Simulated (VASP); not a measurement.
```
SrCl2
1.0
    0.00000     3.49000     3.49000
    3.49000     0.00000     3.49000
    3.49000     3.49000     0.00000
Sr Cl
1 2
Direct
  0.00000   0.00000   0.00000
  0.25000   0.25000   0.25000
  0.75000   0.75000   0.75000
```

The base run (VASP): PBE GGA, plane waves, VASP's PBE PAW potentials (set 64). Numerical set-up: 400 eV cut-off, 6×6×6 Γ-centred mesh, Gaussian smearing of 0.050 eV, potentials Sr_sv Cl.

The base run took about 7 core-seconds. The timings are rough (shared machines, no repeats); factors under 2 mean little.

Pressures at a finite cut-off, here 400 eV in the base run, hold a Pulay part. The rows with only a higher ENCUT show how much the pressure shifts with the cut-off.

```csv
setting,cost over the base run,electronic steps,pressure (GPa)
base run,reference,14,1.00
ENCUT = 520,about 2 times,14,1.02
ENCUT = 800,about 4 times,14,1.06
"ENCUT = 800, POTCAR Sr_sv Cl_h (PBE.64 set)",about 4 times,14,1.04
```

Left out are runs that failed, have no time on record or changed the cell.

The compound is SrCl2 in the fluorite structure. The cell was not relaxed at this level.
